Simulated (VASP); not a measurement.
Output of a VASP run:

**OUTCAR**
```
 ion  position               nearest neighbor table
   1  0.315  0.685  0.710-   3 2.75   3 2.93   3 2.93   2 3.19   2 3.19   2 3.47
   2  0.685  0.315  0.290-   3 2.75   3 2.93   3 2.93   1 3.19   1 3.19   1 3.47
   3  0.000  0.000  0.000-   1 2.75   2 2.75   2 2.93   1 2.93   2 2.93   1 2.93
  LATTYP: Found a base centered monoclinic cell.
 ALAT       =     7.3145815369
 B/A-ratio  =     0.5819774443
 C/A-ratio  =     0.7091783973
 COS(beta)  =    -0.0001751968
 Subroutine PRICEL returns:
 Original cell was already a primitive cell.
 Subroutine GETGRP returns: Found  4 space group operations
The static configuration has the point symmetry C_2h.
The dynamic configuration has the point symmetry C_2h.
 Subroutine INISYM returns: Found  4 space group operations
 Subroutine IBZKPT returns following result:
 Found    160 irreducible k-points:

 Following reciprocal coordinates:
            Coordinates               Weight
  0.000000  0.000000  0.000000      1.000000
  0.111111  0.000000 -0.000000      4.000000
  0.222222 -0.000000 -0.000000      4.000000
  0.333333 -0.000000 -0.000000      4.000000
  0.444444 -0.000000 -0.000000      4.000000
  0.111111  0.111111  0.000000      2.000000
  0.222222  0.111111 -0.000000      4.000000
  0.333333  0.111111  0.000000      4.000000
  0.444444  0.111111  0.000000      4.000000
 -0.444444  0.111111  0.000000      4.000000
 -0.333333  0.111111  0.000000      4.000000
 -0.222222  0.111111  0.000000      4.000000
 -0.111111  0.111111  0.000000      2.000000
  0.222222  0.222222  0.000000      2.000000
  0.333333  0.222222  0.000000      4.000000
  0.444444  0.222222  0.000000      4.000000
 -0.444444  0.222222  0.000000      4.000000
 -0.333333  0.222222  0.000000      4.000000
 -0.222222  0.222222  0.000000      2.000000
  0.333333  0.333333  0.000000      2.000000
  0.444444  0.333333 -0.000000      4.000000
 -0.444444  0.333333  0.000000      4.000000
 -0.333333  0.333333  0.000000      2.000000
  0.444444  0.444444  0.000000      2.000000
 -0.444444  0.444444  0.000000      2.000000
 -0.000000  0.000000  0.142857      2.000000
  0.111111 -0.000000  0.142857      4.000000
  0.222222 -0.000000  0.142857      4.000000
  0.333333 -0.000000  0.142857      4.000000
  0.444444 -0.000000  0.142857      4.000000
 -0.444444  0.000000  0.142857      4.000000
 -0.333333  0.000000  0.142857      4.000000
 -0.222222  0.000000  0.142857      4.000000
 -0.111111  0.000000  0.142857      4.000000
  0.111111  0.111111  0.142857      4.000000
  0.222222  0.111111  0.142857      4.000000
  0.333333  0.111111  0.142857      4.000000
  0.444444  0.111111  0.142857      4.000000
 -0.444444  0.111111  0.142857      4.000000
 -0.333333  0.111111  0.142857      4.000000
   k-points           NKPTS =    160   k-points in BZ     NKDIM =    160   number of bands    NBANDS=     15
   number of dos      NEDOS =    601   number of ions     NIONS =      3
   total plane-waves  NPLWV =  28224
   dimension x,y,z NGX =    28 NGY =   28 NGZ =   36
   dimension x,y,z NGXF=    56 NGYF=   56 NGZF=   72
   ions per type =               2   1
   PREC   = accura    normal or accurate (medium, high low for compatibility)
   ISTART =      0    job   : 0-new  1-cont  2-samecut
   ICHARG =      2    charge: 1-file 2-atom 10-const
   ISPIN  =      1    spin polarized calculation?
   LNONCOLLINEAR =      F non collinear calculations
   LSORBIT =      F    spin-orbit coupling
   INIWAV =      1    electr: 0-lowe 1-rand  2-diag
   ENCUT  =  400.0 eV  29.40 Ry    5.42 a.u.   6.90  6.90  8.46*2*pi/ulx,y,z
   NELM   =    100;   NELMIN=  2; NELMDL= -5     # of ELM steps
   EDIFF  = 0.1E-06   stopping-criterion for ELM
   LREAL  =      F    real-space projection
   NLSPLINE    = F    spline interpolate recip. space projectors
   LMAXMIX     =    6 max onsite mixed and CHGCAR
   VOSKOWN=      0    Vosko Wilk Nusair interpolation
...
```

OSZICAR:
```
       N       E                     dE             d eps       ncg     rms          rms(c)
DAV:   1     0.987619198939E+02    0.98762E+02   -0.82029E+03  4888   0.102E+03
DAV:   2    -0.670160158092E+01   -0.10546E+03   -0.10372E+03  6263   0.201E+02
DAV:   3    -0.102259606732E+02   -0.35244E+01   -0.34980E+01  5584   0.398E+01
DAV:   4    -0.102771595025E+02   -0.51199E-01   -0.50940E-01  6772   0.502E+00
DAV:   5    -0.102775874282E+02   -0.42793E-03   -0.42646E-03  5780   0.360E-01    0.126E+01
DAV:   6    -0.978620129988E+01    0.49139E+00   -0.38556E+00  4814   0.207E+01    0.955E+00
DAV:   7    -0.974204980974E+01    0.44151E-01   -0.34144E-01  4856   0.643E+00    0.424E+00
DAV:   8    -0.973793984769E+01    0.41100E-02   -0.46417E-02  4989   0.144E+00    0.108E+00
DAV:   9    -0.973586569541E+01    0.20742E-02   -0.10718E-02  5325   0.114E+00    0.354E-01
DAV:  10    -0.973590150217E+01   -0.35807E-04   -0.87310E-04  5486   0.201E-01    0.103E-01
DAV:  11    -0.973590215318E+01   -0.65100E-06   -0.61328E-05  5703   0.689E-02    0.334E-02
DAV:  12    -0.973590604244E+01   -0.38893E-05   -0.23622E-05  5346   0.466E-02    0.187E-02
DAV:  13    -0.973590470635E+01    0.13361E-05   -0.23037E-06  5052   0.130E-02    0.127E-02
DAV:  14    -0.973590398577E+01    0.72058E-06   -0.62102E-07  5709   0.645E-03    0.133E-03
DAV:  15    -0.973590393137E+01    0.54403E-07   -0.76332E-08  2645   0.236E-03
   1 F= -.97359039E+01 E0= -.97359039E+01  d E =0.000000E+00
```

**OUTCAR**
```
------------------------ aborting loop because EDIFF is reached ----------------------------------------
  FORCE on cell =-STRESS in cart. coord.  units (eV):
  Direction    XX          YY          ZZ          XY          YZ          ZX
  --------------------------------------------------------------------------------------
  Total       -0.1126980      0.1185982     -0.0226526      0.0000000      0.0672442      0.0000000
  in kB       -2.2357678      2.3528199     -0.4493944      0.0000000      1.3340282      0.0000000
  external PRESSURE =      -0.1107808 kB  Pullay stress =       0.0000000 kB
  volume of cell :       80.76
      direct lattice vectors                 reciprocal lattice vectors
     2.128460734  3.657290576 -0.001186149     0.234911545  0.136713221 -0.000020388
     2.128460734 -3.657290576  0.001186149     0.234911545 -0.136713221  0.000020388
     0.000000000 -0.000773576 -5.187343154     0.000000000 -0.000062522 -0.192776904
 POSITION                                       TOTAL-FORCE (eV/Angst)
 -----------------------------------------------------------------------------------
      2.12846     -1.35199     -3.68479         0.000000      0.045308      0.021043
      2.12846      1.35122     -1.50255         0.000000     -0.045308     -0.021043
      0.00000      0.00000      0.00000         0.000000      0.000000     -0.000000
 -----------------------------------------------------------------------------------
    total drift:                                0.000000      0.000000      0.000000
  FREE ENERGIE OF THE ION-ELECTRON SYSTEM (eV)
  ---------------------------------------------------
  free  energy   TOTEN  =        -9.7359039314 eV

  energy  without entropy=       -9.7359039314  energy(sigma->0) =       -9.73590393

 total charge

# of ion       s       p       d       tot
------------------------------------------
    1        1.419   1.801   0.052   3.272
    2        1.419   1.801   0.052   3.272
    3        0.601   0.361   8.686   9.648
--------------------------------------------------
tot          3.440   3.963   8.790  16.193
```
(Selected blocks of OUTCAR.)

File POSCAR:
```
Te2Au
1
    2.1284607344     3.6572905761    -0.0011861486
    2.1284607344    -3.6572905761     0.0011861486
    0.0000000000    -0.0007735761    -5.1873431536
Te Au
2 1
Direct
  0.3152396078   0.6847603922   0.7104269139
  0.6847603922   0.3152396078   0.2895730861
  0.0000000000   0.0000000000   0.0000000000
```

**Question.** Reconstruct the remaining input files.

**Answer.** One answer among several that fit: the input of the run itself, PBE GGA, plane waves, VASP's PBE PAW potentials (set 64).

File KPOINTS:
```
Automatic
0
Gamma
 9 9 7
```

**INCAR**
```
ALGO = Normal
EDIFF = 1E-7
ENCUT = 400
GGA = PE
ISIF = 2
ISMEAR = -5
LASPH = .TRUE.
LCHARG = .TRUE.
LEFG = .TRUE.
LMAXMIX = 6
LORBIT = 11
LREAL = .FALSE.
LWAVE = .FALSE.
NEDOS = 601
NELM = 100
PREC = Accurate
SYSTEM = Te2Au
```

POTCAR, in this order: Te Au (PBE.64 set). Program: vasp_std.

The compound is Te2Au in the sg12 structure. It was relaxed first. The electron count is odd and the run is not spin-polarised, which forces a metal.
